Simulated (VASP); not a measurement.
# Ni5C2 in VASP: notebook, part 2 of 3

VASP 6.6.1.

## 4. Single point, optB88-vdW, collinear spin, ferromagnetic start

File INCAR:

```
SYSTEM = Ni5C2
PREC = Accurate
ENCUT = 520
EDIFF = 1E-6
ISMEAR = -1
SIGMA = 0.05
LREAL = .False.
LASPH = .True.
NELM = 150
ALGO = Normal
ISIF = 2
LWAVE = .False.
LCHARG = .False.
ISPIN = 2
MAGMOM = 1 1 1 1 1 0 0
LORBIT = 11
LMAXMIX = 4
GGA = BO
LUSE_VDW = .True.
AGGAC = 0.0
PARAM1 = 0.1833333333
PARAM2 = 0.22
NBANDS = 42
```

File KPOINTS:

```
regular mesh
0
Gamma
  12 12 1
  0 0 0
```

File POSCAR:

```
Ni5C2
1.0
    2.4920000000      0.0000000000      0.0000000000
   -1.2460000000      2.1581353062      0.0000000000
    0.0000000000      0.0000000000     23.2560000000
Ni C
5 2
Direct
    0.0000000000      0.0000000000      0.2794977640
    0.3333333333      0.6666666667      0.3669590643
    0.6666666667      0.3333333333      0.4544203646
    0.0000000000      0.0000000000      0.5418816649
    0.3333333333      0.6666666667      0.6293429653
    0.3333333333      0.6666666667      0.7205022360
    0.6666666667      0.3333333333      0.7205022360
```

Potentials or basis: VASP PAW PBE potentials, release 64 (Ni, C).

On the command line:

```
$ cat potpaw_PBE.64/Ni/POTCAR potpaw_PBE.64/C/POTCAR > POTCAR
$ mpirun -np 1 vasp_std > vasp.out
```

OUTCAR:

```text
SYSTEM = Ni5C2
   PREC = Accurate
   ENCUT = 520
   EDIFF = 1E-6
   ISMEAR = -1
   LREAL = .False.
   LASPH = .True.
   NELM = 150
   ISIF = 2
   ISPIN = 2
   LORBIT = 11
   GGA = BO

 ion  position               nearest neighbor table
   1  0.000  0.000  0.279-   2 2.49   2 2.49   2 2.49
   2  0.333  0.667  0.367-   3 2.49   1 2.49   3 2.49   1 2.49   1 2.49   3 2.49
   3  0.667  0.333  0.454-   2 2.49   2 2.49   4 2.49   4 2.49   4 2.49   2 2.49
   4  0.000  0.000  0.542-   3 2.49   3 2.49   3 2.49   5 2.49   5 2.49   5 2.49
   5  0.333  0.667  0.629-   6 2.12   4 2.49   4 2.49   4 2.49   7 2.56   7 2.56   7 2.56
   6  0.333  0.667  0.721-   7 1.44   7 1.44   7 1.44   5 2.12
   7  0.667  0.333  0.721-   6 1.44   6 1.44   6 1.44   5 2.56   5 2.56   5 2.56

  LATTYP: Found a hexagonal cell.
 ALAT       =     2.4920000000
 C/A-ratio  =     9.3322632424

  Lattice vectors:

 A1 = (   2.4920000000,   0.0000000000,   0.0000000000)
 A2 = (  -1.2460000000,   2.1581353062,   0.0000000000)
 A3 = (   0.0000000000,   0.0000000000,  23.2560000000)

Analysis of symmetry for initial positions (statically):
=====================================================================
 Subroutine PRICEL returns:
 Original cell was already a primitive cell.

 Routine SETGRP: Setting up the symmetry group for a
 hexagonal supercell.

 Subroutine GETGRP returns: Found  6 space group operations
 (whereof  6 operations were pure point group operations)
 out of a pool of 24 trial point group operations.

The static configuration has the point symmetry C_3v.

Analysis of symmetry for dynamics (positions and initial velocities):
=====================================================================
 Subroutine PRICEL returns:
 Original cell was already a primitive cell.

 Routine SETGRP: Setting up the symmetry group for a
 hexagonal supercell.

 Subroutine GETGRP returns: Found  6 space group operations
 (whereof  6 operations were pure point group operations)
 out of a pool of 24 trial point group operations.

The dynamic configuration has the point symmetry C_3v.

Analysis of structural, dynamic, and magnetic symmetry:
=====================================================================
 Subroutine PRICEL returns:
 Original cell was already a primitive cell.

 Routine SETGRP: Setting up the symmetry group for a
 hexagonal supercell.

 Subroutine GETGRP returns: Found  6 space group operations
 (whereof  6 operations were pure point group operations)
 out of a pool of 24 trial point group operations.

The overall configuration has the point symmetry C_3v.

 Subroutine INISYM returns: Found  6 space group operations
 (whereof  6 operations are pure point group operations),
 and found     1 'primitive' translations

----------------------------------------------------------------------------------------

                                     Primitive cell

  volume of cell :     125.0725

  direct lattice vectors                    reciprocal lattice vectors
     2.492000000  0.000000000  0.000000000     0.401284109  0.231681488  0.000000000
    -1.246000000  2.158135306  0.000000000     0.000000000  0.463362977  0.000000000
     0.000000000  0.000000000 23.256000000     0.000000000  0.000000000  0.042999656

  length of vectors
[... 97 lines left out ...]
   NELECT =      58.0000    total number of electrons
   NUPDOWN=      -1.0000    fix difference up-down
   EMIN   =  10.00;   EMAX   =-10.00  energy-range for DOS
   EFERMI =   0.00;   METHOD = LEGACY
   ISMEAR =    -1;   SIGMA  =   0.05  broadening in eV -4-tet -1-fermi 0-gaus
   EFERMI_NEDOS =   21; number of points for ismear=-14 and -15
   IALGO  =     38    algorithm
   IMIX   =      4    mixing-type and parameters
     AMIX     =   0.40;   BMIX     =  1.00
     AMIX_MAG =   1.60;   BMIX_MAG =  1.00
  volume/ion in A,a.u.               =      17.87       120.58
  Fermi-wavevector in a.u.,A,eV,Ry     =   1.267156  2.394579 21.846679  1.605686
  Thomas-Fermi vector in A             =   2.400319
   LORBIT       =     11    0 simple, 1 ext, 2 COOP (PROOUT), +10 PAW based schemes
   GGA     = BO    functional components
   LHFCALC =     F    Hartree Fock is set to
   AEXX    =    0.0000 exact exchange contribution
   IVDW_NL    =     1    kernel type
   BPARAM     = 6.3000
   IVDW    =     0    specifies the selected vdW correction
   LEPSILON=     F    determine dielectric tensor
   LRPA    =     F    only Hartree local field effects (RPA)
 spin polarized calculation
  energy-cutoff  :      520.00
  volume of cell :      125.07
 maximum number of plane-waves:      3407
 NGX is ok and might be reduce to    20
   NGX =  9   NGY =  9   NGZ = 87

 number of electron      58.0000002 magnetization       2.8634720

 Free energy of the ion-electron system (eV)
  ---------------------------------------------------
  ext. energy  EPLUGINS =         0.00000000
  ---------------------------------------------------
  free energy    TOTEN  =       -27.94904451 eV

  energy without entropy =      -27.86526028  energy(sigma->0) =      -27.90715239

 E-fermi :   2.8342     XC(G=0):  -8.0248

 val. band max:        2.8334559099   @ k =   0.3333   0.2500   0.0000
 cond. band min:       2.8343763816   @ k =   0.3333   0.0833   0.0000
 fundamental gap:      0.0009204717
 Fermi energy:         2.8342323952

 spin component 1

 k-point     1 :       0.0000    0.0000    0.0000
  band No.  band energies     occupation
      1     -17.5769      1.00000
      2      -6.7850      1.00000
      3      -5.6136      1.00000
      4      -4.5723      1.00000
      5      -3.2289      1.00000
      6      -2.1832      1.00000
[... 825 lines left out ...]
     40      11.1949      0.00000
     41      12.0837      0.00000
 Fermi energy:         2.8342323952

 spin component 2

 k-point     1 :       0.0000    0.0000    0.0000
  band No.  band energies     occupation
      1     -17.5628      1.00000
      2      -6.7712      1.00000
      3      -5.6268      1.00000
      4      -4.5786      1.00000
      5      -3.1961      1.00000
      6      -1.9946      1.00000
[... 825 lines left out ...]
     40      11.3540      0.00000
     41      12.2351      0.00000
 [bands above 41 left out]

------------------------ aborting loop because EDIFF is reached ----------------------------------------

  FORCE on cell =-STRESS in cart. coord.  units (eV):
  Direction    XX          YY          ZZ          XY          YZ          ZX
  --------------------------------------------------------------------------------------
  -------------------------------------------------------------------------------------
  Total       -0.9502651     -0.9502651     -0.7760541      0.0000000     -0.0000000      0.0000000
  in kB      -12.1728879    -12.1728879     -9.9412468      0.0000000     -0.0000000      0.0000000
  external PRESSURE =     -11.4290075 kB  Pullay stress =       0.0000000 kB

 VOLUME and BASIS-vectors are now :
 -----------------------------------------------------------------------------
  energy-cutoff  :      520.00
  volume of cell :      125.07
      direct lattice vectors                 reciprocal lattice vectors
     2.492000000  0.000000000  0.000000000     0.401284109  0.231681488  0.000000000
    -1.246000000  2.158135306  0.000000000     0.000000000  0.463362977  0.000000000
     0.000000000  0.000000000 23.256000000     0.000000000  0.000000000  0.042999656

 POSITION                                       TOTAL-FORCE (eV/Angst)
 -----------------------------------------------------------------------------------
      0.00000      0.00000      6.50000         0.000000      0.000000      0.204771
     -0.00000      1.43876      8.53400         0.000000     -0.000000     -0.102148
      1.24600      0.71938     10.56800        -0.000000      0.000000      0.022308
      0.00000      0.00000     12.60200         0.000000      0.000000     -0.030071
     -0.00000      1.43876     14.63600        -0.000000      0.000000     -0.229005
     -0.00000      1.43876     16.75600         0.000000      0.000000      0.044746
      1.24600      0.71938     16.75600        -0.000000      0.000000      0.089399
 -----------------------------------------------------------------------------------
    total drift:                                0.000004     -0.000003      0.005714

  FREE ENERGIE OF THE ION-ELECTRON SYSTEM (eV)
  ---------------------------------------------------
  free  energy   TOTEN  =       -27.9490445067 eV

  energy  without entropy=      -27.8652602826  energy(sigma->0) =      -27.90715239

Total vdW correction in eV:     10.3899824

 total charge

# of ion       s       p       d       tot
------------------------------------------
    1        0.486   0.367   8.338   9.192
    2        0.492   0.480   8.348   9.320
    3        0.496   0.483   8.348   9.327
    4        0.494   0.487   8.345   9.325
    5        0.465   0.461   8.427   9.353
    6        0.847   1.797   0.000   2.644
    7        0.852   1.760   0.000   2.611
--------------------------------------------------
tot          4.131   5.835  41.806  51.772

 magnetization (x)

# of ion       s       p       d       tot
------------------------------------------
    1       -0.006  -0.021   0.640   0.613
    2       -0.008  -0.023   0.666   0.635
    3       -0.006  -0.022   0.625   0.597
    4       -0.006  -0.019   0.586   0.561
    5       -0.006  -0.019   0.510   0.486
    6       -0.001  -0.017   0.000  -0.018
    7        0.002   0.030   0.000   0.032
--------------------------------------------------
tot         -0.031  -0.090   3.027   2.906
```

It took 26 min on 1 thread of Intel Xeon Platinum 8488C (Sapphire Rapids), shared host; peak memory 0.77 GiB.

What came out:

* Free energy: -27.9490 eV
* Largest force: 0.229 eV/Å
* Band gap on the k mesh: none (metal or under the smearing width)
* Net moment: 2.86 μB per cell
* Site moments: Ni +0.61, +0.64, +0.60, +0.56, +0.49; C -0.02, +0.03 μB
* Valence electrons inside the program's atomic spheres: Ni 9.19, 9.32, 9.33, 9.35; C 2.64, 2.61

Forces in eV/Å, atoms in the order of the input:
```
Ni   0.000  0.000  0.205
Ni   0.000  0.000 -0.102
Ni   0.000  0.000  0.022
Ni   0.000  0.000 -0.030
Ni   0.000  0.000 -0.229
C    0.000  0.000  0.045
C    0.000  0.000  0.089
```

Caveat: the PAW data sets were made with another functional, which shifts forces and pressure a little.

(Part 2 of 3 ends here.)
